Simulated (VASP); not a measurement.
A convergence study with VASP on GaN (zinc blende): a few settings are varied, all else stays as given below, so the limit is that of these other settings. The cell's lengths are 1 % over those of the tabulated start and one atom is moved, so it is off equilibrium.

```
CELL_PARAMETERS angstrom
      0.00000     2.28260     2.28260
      2.28260     0.00000     2.28260
      2.28260     2.28260     0.00000
ATOMIC_POSITIONS crystal
  Ga 0.00000 0.00000 0.00000
  N  0.23673 0.26327 0.26327
```

Computed with PBE GGA, VASP's PBE PAW potentials (set 64) (plane waves; VASP 6.6.1). The last row used: 900 eV cut-off, 8×8×8 Γ-centred mesh, Gaussian smearing of 0.050 eV, potentials Ga_d N_h.

Gaps are read on the run's mesh, which can miss a band edge. Energies of different potentials or hybrids have different zeros.

```csv
setting,E (eV/atom),pressure (GPa),gap on the mesh (eV),plane waves
"ENCUT = 300, POTCAR Ga_d N",-6.0785,-18.87,1.252,295
"ENCUT = 400, POTCAR Ga_d N",-6.0670,-4.75,1.348,445
"ENCUT = 520, POTCAR Ga_d N",-6.0659,-1.45,1.366,652
"ENCUT = 700, POTCAR Ga_d N",-6.0684,-1.57,1.367,1012
"ENCUT = 900, POTCAR Ga_d N",-6.0694,-1.36,1.369,1475
"ENCUT = 300, POTCAR Ga N",-6.0782,-13.87,1.329,295
"ENCUT = 400, POTCAR Ga N",-6.0669,0.25,1.419,445
"ENCUT = 520, POTCAR Ga N",-6.0647,3.18,1.436,652
"ENCUT = 700, POTCAR Ga N",-6.0670,3.06,1.437,1012
"ENCUT = 900, POTCAR Ga N",-6.0678,3.26,1.439,1475
"ENCUT = 300, POTCAR Ga_h N",-5.8115,-105.79,1.295,295
"ENCUT = 400, POTCAR Ga_h N",-6.0678,-6.24,1.346,445
"ENCUT = 700, POTCAR Ga_h N",[?],-1.43,1.366,1012
"ENCUT = 900, POTCAR Ga_h N",-6.0727,-1.26,1.367,1475
"ENCUT = 300, POTCAR Ga_d N_s",[?],[?],[?],295
"ENCUT = 400, POTCAR Ga_d N_s",-6.0671,-1.78,1.371,445
"ENCUT = 520, POTCAR Ga_d N_s",-6.0694,-1.43,1.373,652
"ENCUT = 700, POTCAR Ga_d N_s",-6.0697,-1.34,1.374,1012
"ENCUT = 900, POTCAR Ga_d N_s",-6.0699,-1.33,1.374,1475
"ENCUT = 300, POTCAR Ga_d N_h",-5.7682,-69.38,0.103,295
"ENCUT = 400, POTCAR Ga_d N_h",-5.8150,-47.40,0.734,445
"ENCUT = 520, POTCAR Ga_d N_h",-5.9864,-22.15,1.221,652
"ENCUT = 700, POTCAR Ga_d N_h",-6.0618,-5.39,1.347,1012
"ENCUT = 900, POTCAR Ga_d N_h",-6.0700,-1.61,1.368,1475
```

Task: Fill in the missing entries.

Result: 
- ENCUT = 300, POTCAR Ga_d N_s, E (eV/atom): -6.0686
- ENCUT = 300, POTCAR Ga_d N_s, pressure (GPa): -2.15
- ENCUT = 300, POTCAR Ga_d N_s, gap on the mesh (eV): 1.372
- ENCUT = 700, POTCAR Ga_h N, E (eV/atom): -6.0717

Left out are rungs that failed or repeat a setting and relaxations that didn't move; long series are thinned to 24 rows.

The compound is GaN in the zinc blende structure, a metastable form; wurtzite is the usual one. The cell was not relaxed at this level, it is distorted from the ideal structure.
